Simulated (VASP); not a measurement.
Level of theory: PBE GGA, VASP's PBE PAW potentials (set 64) (plane waves; VASP 6.6.1).

The input files of a VASP run:

### INCAR
```
LREAL  =  .FALSE.   # projection in real space or not
ALGO  =  Normal
SYSTEM  =  Li2O
NELM  =  100
PREC  =  Accurate
LWAVE  =  .FALSE.
EDIFF  =  1E-6   # SCF stop (eV)
GGA  =  PE
LASPH  =  .TRUE.   # aspherical one-centre terms
LCHARG  =  .FALSE.
ISIF  =  2
ISMEAR  =  0   # Gaussian
SIGMA  =  0.05
ENCUT  =  520   # plane-wave cut-off (eV)
```

### KPOINTS
```
K-points
0
G
7 7 7
```

POSCAR:
```
Li2O
1
    0.0000000000     2.3233710000     2.3506730000
    2.3453890000     0.0000000000     2.3506730000
    2.3453890000     2.3233710000     0.0000000000
Li O
2 1
Direct
  0.2500000000   0.2500000000   0.2500000000
  0.7500000000   0.7500000000   0.7500000000
 -0.0073980000   0.0073980000   0.0073980000
```

POTCAR, in this order: Li_sv O (PBE.64 set). Program: vasp_std.

Estimate the energy per atom (σ→0), pressure, largest force, band gap (on the k-mesh).

The energy per atom (σ→0) is -4.779 eV/atom and the band gap (on the k-mesh) comes out as 4.98 eV. The pressure comes out as -2.57 GPa. The largest force comes out as 0.154 eV/Å.

### OSZICAR
```
...
DAV:   7    -0.143401514409E+02    0.39608E-01   -0.26342E-01  1488   0.421E+00    0.147E+00
DAV:   8    -0.143385158074E+02    0.16356E-02   -0.60898E-02  1510   0.308E+00    0.363E-01
DAV:   9    -0.143373768441E+02    0.11390E-02   -0.68782E-03  1722   0.775E-01    0.111E-01
DAV:  10    -0.143379112334E+02   -0.53439E-03   -0.10292E-03  1422   0.260E-01    0.545E-02
DAV:  11    -0.143378904062E+02    0.20827E-04   -0.46847E-05  1718   0.888E-02    0.108E-02
DAV:  12    -0.143378924463E+02   -0.20401E-05   -0.56267E-06  1554   0.231E-02    0.139E-03
DAV:  13    -0.143378926519E+02   -0.20560E-06   -0.66892E-07  1472   0.836E-03
   1 F= -.14337893E+02 E0= -.14337893E+02  d E =-.269989E-18
```

The compound is Li2O in the antifluorite structure. The cell was not relaxed at this level, atoms are displaced from their ideal sites.
